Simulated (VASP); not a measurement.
# RbAlH4 (P4/mmm) in VASP: single point with PBE

Aim: the single point of RbAlH4 with PBE.

Everything below comes from runs of VASP 6.6.1. Logs are shortened: lines on timing, memory, paths and dates and some standing lists are left out, and cuts for length are marked.

## 1. The cell of the first run

The structure is tetragonal, space group P4/mmm (No. 123). Conventional cell: a = 3.660 Å, b = 3.660 Å, c = 5.766 Å, α = 90.00°, β = 90.00°, γ = 90.00°. Rb (site symmetry 4/mmm) has 16 H at 2.86 to 3.41 Å and 4 Rb at 3.66 Å and 8 Al at 3.87 Å within 3.9 Å. Within 2.2 Å of Al (site symmetry 4/mmm) lie 6 H at 1.67 to 1.83 Å. H (site symmetry 4mm) has 1 Al at 1.67 Å within 2.2 Å. H (site symmetry mmm) has 2 Al at 1.83 Å and 8 H at 2.48 to 2.59 Å within 2.6 Å.

## 2. Single point, PBE

Input file POSCAR:

```
RbAlH4
1.0
    3.6604388739      0.0000000000      0.0000000000
    0.0000000000      3.6604388739      0.0000000000
    0.0000000000      0.0000000000      5.7662654503
Rb Al H
1 1 4
Direct
    0.5000000000      0.5000000000      0.5000000000
    0.0000000000      0.0000000000      0.0000000000
    0.0000000000      0.0000000000      0.7104407285
    0.5000000000      0.0000000000      0.0000000000
    0.0000000000      0.5000000000      0.0000000000
    0.0000000000      0.0000000000      0.2895592715
```

Input file INCAR.step1:

```
PREC = Accurate
ENCUT = 400
EDIFF = 1E-6
ISMEAR = 0
SIGMA = 0.02
LREAL = False
LASPH = True
NELM = 120
ALGO = Normal
ISIF = 2
LWAVE = False
LCHARG = True
GGA = PE
NBANDS = 17
GGA_COMPAT = False
NEDOS = 2001
LORBIT = 11
```

Input file KPOINTS.step1:

```
regular mesh
0
Gamma
  8 8 6
```

Input file INCAR.step2:

```
PREC = Accurate
ENCUT = 400
EDIFF = 1E-6
ISMEAR = -5
SIGMA = 0.02
LREAL = False
LASPH = True
NELM = 120
ALGO = Normal
ISIF = 2
LWAVE = False
LCHARG = False
GGA = PE
LORBIT = 11
NBANDS = 17
NEDOS = 1001
ICHARG = 11
GGA_COMPAT = False
```

Input file KPOINTS.step2:

```
regular mesh
0
Gamma
  12 12 9
```

Potentials or basis: VASP PAW PBE potentials, release 64 (Rb_sv, Al, H).

Run with:

```sh
cat potpaw_PBE.64/Rb_sv/POTCAR potpaw_PBE.64/Al/POTCAR potpaw_PBE.64/H/POTCAR > POTCAR
cp INCAR.step1 INCAR
cp KPOINTS.step1 KPOINTS
mpirun -np 1 vasp_std > vasp.out
cp INCAR.step2 INCAR
cp KPOINTS.step2 KPOINTS
mpirun -np 1 vasp_std > vasp.out
```

OUTCAR:

```text
PREC = Accurate
   ENCUT = 400
   EDIFF = 1E-6
   ISMEAR = -5
   LREAL = False
   LASPH = True
   NELM = 120
   ISIF = 2
   GGA = PE
   LORBIT = 11
   ICHARG = 11

 ion  position               nearest neighbor table
   1  0.500  0.500  0.500-   3 2.86   6 2.86   3 2.86   6 2.86   3 2.86   6 2.86   3 2.86   6 2.86
                             2 3.87   2 3.87   2 3.87   2 3.87   2 3.87   2 3.87   2 3.87   2 3.87
   2  0.000  0.000  0.000-   3 1.67   6 1.67   5 1.83   4 1.83   5 1.83   4 1.83   1 3.87   1 3.87
                             1 3.87   1 3.87   1 3.87   1 3.87   1 3.87   1 3.87
   3  0.000  0.000  0.710-   2 1.67   1 2.86   1 2.86   1 2.86   1 2.86
   4  0.500  0.000  0.000-   2 1.83   2 1.83
   5  0.000  0.500  0.000-   2 1.83   2 1.83
   6  0.000  0.000  0.290-   2 1.67   1 2.86   1 2.86   1 2.86   1 2.86

  LATTYP: Found a simple tetragonal cell.
 ALAT       =     3.6604388739
 C/A-ratio  =     1.5752934686

  Lattice vectors:

 A1 = (   3.6604388739,   0.0000000000,   0.0000000000)
 A2 = (   0.0000000000,   3.6604388739,   0.0000000000)
 A3 = (   0.0000000000,   0.0000000000,   5.7662654503)

Analysis of symmetry for initial positions (statically):
=====================================================================
 Subroutine PRICEL returns:
 Original cell was already a primitive cell.

 Routine SETGRP: Setting up the symmetry group for a
 simple tetragonal supercell.

 Subroutine GETGRP returns: Found 16 space group operations
 (whereof 16 operations were pure point group operations)
 out of a pool of 16 trial point group operations.

The static configuration has the point symmetry D_4h.

Analysis of symmetry for dynamics (positions and initial velocities):
=====================================================================
 Subroutine PRICEL returns:
 Original cell was already a primitive cell.

 Routine SETGRP: Setting up the symmetry group for a
 simple tetragonal supercell.

 Subroutine GETGRP returns: Found 16 space group operations
 (whereof 16 operations were pure point group operations)
 out of a pool of 16 trial point group operations.

The dynamic configuration has the point symmetry D_4h.

 Subroutine INISYM returns: Found 16 space group operations
 (whereof 16 operations are pure point group operations),
 and found     1 'primitive' translations

----------------------------------------------------------------------------------------

                                     Primitive cell

  volume of cell :      77.2611

  direct lattice vectors                    reciprocal lattice vectors
     3.660438874  0.000000000  0.000000000     0.273191285  0.000000000  0.000000000
     0.000000000  3.660438874  0.000000000     0.000000000  0.273191285  0.000000000
     0.000000000  0.000000000  5.766265450     0.000000000  0.000000000  0.173422471

  length of vectors
     3.660438874  3.660438874  5.766265450     0.273191285  0.273191285  0.173422471

  position of ions in fractional coordinates (direct lattice)
     0.500000000  0.500000000  0.500000000
     0.000000000  0.000000000  0.000000000
     0.000000000  0.000000000  0.710440728
     0.500000000  0.000000000  0.000000000
     0.000000000  0.500000000  0.000000000
     0.000000000  0.000000000  0.289559272

  ion indices of the primitive-cell ions
   primitive index   ion index
                 1           1
                 2           2
                 3           3
                 4           4
                 5           5
                 6           6

----------------------------------------------------------------------------------------

 KPOINTS: regular mesh

Automatic generation of k-mesh.
 Grid dimensions read from file:
 generate k-points for:   12   12    9

 Generating k-lattice:

  Cartesian coordinates                     Fractional coordinates (reciprocal lattice)
     0.022765940  0.000000000  0.000000000     0.083333333  0.000000000  0.000000000
     0.000000000  0.022765940  0.000000000     0.000000000  0.083333333  0.000000000
     0.000000000  0.000000000  0.019269163     0.000000000  0.000000000  0.111111111

  Length of vectors
     0.022765940  0.022765940  0.019269163

  Shift w.r.t. Gamma in fractional coordinates (k-lattice)
     0.000000000  0.000000000  0.000000000

 TETIRR: Found   1950 inequivalent tetrahedra from     7776

 Subroutine IBZKPT returns following result:
 ===========================================

 Found    140 irreducible k-points:

 Following reciprocal coordinates:
            Coordinates               Weight
  0.000000  0.000000  0.000000      1.000000
  0.083333  0.000000  0.000000      4.000000
  0.166667  0.000000  0.000000      4.000000
  0.250000  0.000000  0.000000      4.000000
  0.333333  0.000000  0.000000      4.000000
  0.416667  0.000000  0.000000      4.000000
[... 16 lines left out ...]
  0.333333  0.333333  0.000000      4.000000
  0.416667  0.333333  0.000000      8.000000
 [... further k-points ...]
   k-points           NKPTS =    140   k-points in BZ     NKDIM =    140   number of bands    NBANDS=     17
   number of dos      NEDOS =   1001   number of ions     NIONS =      6
   total plane-waves  NPLWV =  23040
   dimension x,y,z NGX =    24 NGY =   24 NGZ =   40
   dimension x,y,z NGXF=    48 NGYF=   48 NGZF=   80
   ions per type =               1   1   4
   NGX,Y,Z   is equivalent  to a cutoff of  10.90, 10.90, 11.53 a.u.
   NGXF,Y,Z  is equivalent  to a cutoff of  21.80, 21.80, 23.06 a.u.
 SYSTEM =  unknown system
   PREC   = accura    normal or accurate (medium, high low for compatibility)
   ISTART =      0    job   : 0-new  1-cont  2-samecut
   ICHARG =     11    charge: 1-file 2-atom 10-const
   ISPIN  =      1    spin polarized calculation?
   LNONCOLLINEAR =      F non collinear calculations
   LSORBIT =      F    spin-orbit coupling
   LASPH  =      T    aspherical Exc in radial PAW
   ENCUT  =  400.0 eV  29.40 Ry    5.42 a.u.   5.97  5.97  9.40*2*pi/ulx,y,z
   NELM   =    120;   NELMIN=  2; NELMDL=  0     # of ELM steps
   EDIFF  = 0.1E-05   stopping-criterion for ELM
   LREAL  =      F    real-space projection
   EDIFFG = 0.1E-04   stopping-criterion for IOM
   NSW    =      0    number of steps for IOM
   IBRION =     -1    ionic relax: 0-MD 1-quasi-New 2-CG
   NFREE  =      0    steps in history (QN), initial steepest desc. (CG)
   ISIF   =      2    stress and relaxation
   ISYM   =      2    0-nonsym 1-usesym 2-fastsym
   POTIM  = 0.5000    time-step for ionic-motion
   TEBEG  =    0.0;   TEEND  =   0.0 temperature during run
   PSTRESS=    0.0 pullay stress
   NELECT =      16.0000    total number of electrons
   NUPDOWN=      -1.0000    fix difference up-down
   EMIN   =  10.00;   EMAX   =-10.00  energy-range for DOS
   EFERMI =   0.00;   METHOD = LEGACY
   ISMEAR =    -5;   SIGMA  =   0.02  broadening in eV -4-tet -1-fermi 0-gaus
   EFERMI_NEDOS =   21; number of points for ismear=-14 and -15
   IALGO  =     38    algorithm
   IMIX   =      4    mixing-type and parameters
     AMIX     =   0.40;   BMIX     =  1.00
     AMIX_MAG =   1.60;   BMIX_MAG =  1.00
  volume/ion in A,a.u.               =      12.88        86.90
  Fermi-wavevector in a.u.,A,eV,Ry     =   0.968563  1.830319 12.763818  0.938114
  Thomas-Fermi vector in A             =   2.098543
   LORBIT       =     11    0 simple, 1 ext, 2 COOP (PROOUT), +10 PAW based schemes
   GGA     = PE    functional components
   LHFCALC =     F    Hartree Fock is set to
   AEXX    =    0.0000 exact exchange contribution
   IVDW    =     0    specifies the selected vdW correction
   LEPSILON=     F    determine dielectric tensor
   LRPA    =     F    only Hartree local field effects (RPA)
 non-spin polarized calculation
 Fermi weights with tetrahedron method with Bloechl corrections
  energy-cutoff  :      400.00
  volume of cell :       77.26
 maximum number of plane-waves:      1432
 NGX is ok and might be reduce to    24

 number of electron      15.9999993 magnetization

 Free energy of the ion-electron system (eV)
  ---------------------------------------------------
  ext. energy  EPLUGINS =         0.00000000
  ---------------------------------------------------
  free energy    TOTEN  =       -19.12025924 eV

  energy without entropy =      -19.12025924  energy(sigma->0) =      -19.12025924

 E-fermi :   0.8663     XC(G=0):  -8.3057

 val. band max:        0.8631936245   @ k =   0.5000   0.0000   0.4444
 cond. band min:       3.1711565943   @ k =   0.5000   0.5000   0.0000
 fundamental gap:      2.3079629698
 Fermi energy:         0.8662892780

 k-point     1 :       0.0000    0.0000    0.0000
  band No.  band energies     occupation
      1     -25.6681      2.00000
      2      -9.8526      2.00000
      3      -9.3984      2.00000
      4      -9.3984      2.00000
      5      -6.7826      2.00000
      6      -1.7330      2.00000
[... 9 lines left out ...]
     16       9.7234      0.00000
     17      11.5134      0.00000

 k-point     2 :       0.0833    0.0000    0.0000
  band No.  band energies     occupation
      1     -25.6632      2.00000
      2      -9.8409      2.00000
      3      -9.4755      2.00000
      4      -9.3926      2.00000
      5      -6.7013      2.00000
      6      -1.7370      2.00000
[... 9 lines left out ...]
     16       9.8055      0.00000
     17      11.1159      0.00000
[... 421 lines left out ...]
 k-point    24 :       0.4167    0.3333    0.0000
  band No.  band energies     occupation
      1     -25.5454      2.00000
      2     -10.1251      2.00000
      3      -9.9336      2.00000
      4      -9.5942      2.00000
      5      -4.3911      2.00000
      6      -2.3959      2.00000
[... 9 lines left out ...]
     16      11.1755      0.00000
     17      12.0517      0.00000

 [... further k-points ...]

------------------------ aborting loop because EDIFF is reached ----------------------------------------

  FORCE on cell =-STRESS in cart. coord.  units (eV):
  Direction    XX          YY          ZZ          XY          YZ          ZX
  --------------------------------------------------------------------------------------
  -------------------------------------------------------------------------------------
  Total       -0.1820847     -0.1820847     -0.2019523      0.0000000     -0.0000000      0.0000000
  in kB       -3.7759226     -3.7759226     -4.1879216      0.0000000     -0.0000000      0.0000000
  external PRESSURE =      -3.9132556 kB  Pullay stress =       0.0000000 kB

 VOLUME and BASIS-vectors are now :
 -----------------------------------------------------------------------------
  energy-cutoff  :      400.00
  volume of cell :       77.26
      direct lattice vectors                 reciprocal lattice vectors
     3.660438874  0.000000000  0.000000000     0.273191285  0.000000000  0.000000000
     0.000000000  3.660438874  0.000000000     0.000000000  0.273191285  0.000000000
     0.000000000  0.000000000  5.766265450     0.000000000  0.000000000  0.173422471

 POSITION                                       TOTAL-FORCE (eV/Angst)
 -----------------------------------------------------------------------------------
      1.83022      1.83022      2.88313         0.000000      0.000000      0.000000
      0.00000      0.00000      0.00000         0.000000      0.000000      0.000000
      0.00000      0.00000      4.09659         0.000000      0.000000     -0.001686
      1.83022      0.00000      0.00000         0.000000      0.000000      0.000000
      0.00000      1.83022      0.00000         0.000000      0.000000      0.000000
      0.00000      0.00000      1.66968        -0.000000      0.000000      0.001686
 -----------------------------------------------------------------------------------
    total drift:                                0.000000      0.000000     -0.000000

  FREE ENERGIE OF THE ION-ELECTRON SYSTEM (eV)
  ---------------------------------------------------
  free  energy   TOTEN  =       -19.1202592398 eV

  energy  without entropy=      -19.1202592398  energy(sigma->0) =      -19.12025924

 total charge

# of ion       s       p       d       tot
------------------------------------------
    1        1.940   5.352   0.029   7.321
    2        0.354   0.379   0.000   0.733
    3        0.570   0.005   0.000   0.575
    4        0.570   0.004   0.000   0.574
    5        0.570   0.004   0.000   0.574
    6        0.570   0.005   0.000   0.575
--------------------------------------------------
tot          4.574   5.749   0.029  10.352
```

It took 64 s on 1 thread of Intel Xeon 8481C, shared host; peak memory 0.24 GiB.

Results:

```
Valence electrons inside the program's atomic spheres : Rb 7.32; Al 0.73; H 0.57
```
